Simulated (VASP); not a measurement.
A run of VASP 6.6.1 is set up as follows.

INCAR

```
PREC = Accurate ; ENCUT = 520
EDIFF = 1E-6 ; ISMEAR = 0
SIGMA = 0.1 ; LREAL = F
LASPH = T ; NELM = 100
ALGO = Fast ; ISIF = 2
LWAVE = F ; LCHARG = F
LDIPOL = T ; IDIPOL = 3
DIPOL = 0.5 0.5 0.401 ; GGA = PE
IVDW = 12 ; NBANDS = 30
```

The input KPOINTS:

```
regular mesh
0
Gamma
  12 12 1
```

POSCAR

```
IrSeS
1.0
    3.3302911578      0.0000000000      0.0000000000
   -1.6651455789      2.8841167446      0.0000000000
    0.0000000000      0.0000000000     23.6794260930
Ir S Se
2 2 2
Direct
    0.0000000000      0.0000000000      0.2680434699
    0.1666666667      0.6666666667      0.5513997059
    0.3333333333      0.6666666667      0.3205192988
    0.5000000000      1.3333333333      0.6038755347
    0.3333333333      0.6666666667      0.1900383895
    0.5000000000      1.3333333333      0.4733946255
```

Potentials or basis: VASP PAW PBE potentials, release 64 (Ir, S, Se).

The run is started by

```console
$ cat potpaw_PBE.64/Ir/POTCAR potpaw_PBE.64/S/POTCAR potpaw_PBE.64/Se/POTCAR > POTCAR
$ mpirun -np 1 vasp_std > vasp.out
```

**Question.** Predict the band gap on the k mesh.

**Answer.** None (metal or under the smearing width).

**Question.** What does it give for the largest force?

**Answer.** 0.173 eV/Å.

**Question.** What does it give for the dispersion energy per atom?

**Answer.** -0.344 eV.

Forces in eV/Å, atoms in the order of the input:
```
Ir  -0.001  0.000 -0.093
Ir   0.003  0.000 -0.162
S   -0.007  0.003  0.173
S    0.001  0.000  0.069
Se   0.000  0.000  0.059
Se   0.005 -0.003 -0.046
```

The run has no spin-orbit coupling, so splittings on Ir are missing.

The PBE+D3(BJ) single point behind this (6 atoms in its input) took 8.8 min of wall time on one MPI rank of Intel Xeon 6975P-C (Granite Rapids). The host was shared with other jobs, which can slow a run.
